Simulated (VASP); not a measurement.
Calculation: LDA (Ceperley-Alder, Perdew-Zunger), VASP's LDA PAW potentials (set 64) (plane waves; VASP).

Input for VASP

**KPOINTS**
```
Automatic mesh
0
Gamma
6 6 6
0 0 0
```

### INCAR
```
SYSTEM = CaB6
PREC = Accurate; ENCUT = 620; LREAL = F
LASPH = T
EDIFF = 1E-6; NELM = 100; ALGO = Normal
ISMEAR = 0; SIGMA = 0.05
IBRION = 2; NSW = 40; ISIF = 3
EDIFFG = -0.02; PSTRESS = 200
LWAVE = F; LCHARG = F
```

File POSCAR:
```
CaB6
1
    3.9517694261    -0.0000000000     0.0000000000
    0.0000000000     3.9517694261    -0.0000000000
   -0.0000000000     0.0000000000     3.9517694261
Ca B
1 6
Direct
  0.0000000000   0.0000000000   1.0000000000
  0.8001735320   0.5000000000   0.5000000000
  0.5000000000   0.1998264680   0.5000000000
  0.5000000000   0.8001735320   0.5000000000
  0.1998264680   0.5000000000   0.5000000000
  0.5000000000   0.5000000000   0.8001735320
  0.5000000000   0.5000000000   0.1998264680
```

POTCAR, in this order: Ca_sv B (LDA.64 set). Program: vasp_std.

Problem. Predict the energy per atom (σ→0), without the pV term.

Solution. 
```
Item                                   Result
---------------------  ----------------------
energy per atom (σ→0)  -681.7 kJ/mol of atoms
```

**OSZICAR**
```
...
DAV:   8    -0.495138140849E+02   -0.20636E-01   -0.14875E+00   994   0.759E+00    0.102E+00
DAV:   9    -0.494595616547E+02    0.54252E-01   -0.18658E-01   970   0.243E+00    0.217E-01
DAV:  10    -0.494590722960E+02    0.48936E-03   -0.29110E-02  1122   0.899E-01    0.144E-01
DAV:  11    -0.494590927446E+02   -0.20449E-04   -0.11639E-03   888   0.249E-01    0.800E-02
DAV:  12    -0.494590531125E+02    0.39632E-04   -0.12081E-04   994   0.891E-02    0.297E-02
DAV:  13    -0.494590256131E+02    0.27499E-04   -0.17353E-04   948   0.789E-02    0.368E-03
DAV:  14    -0.494590257847E+02   -0.17159E-06   -0.81706E-06   924   0.231E-02
   1 F= -.41755417E+02 E0= -.41754809E+02  d E =-.417554E+02
```

The compound is CaB6 in the cab6 structure. It was relaxed first under an external pressure of 20 GPa. F and E0 in the last line of the OSZICAR include the pV term at this pressure, which the energy per atom above leaves out.
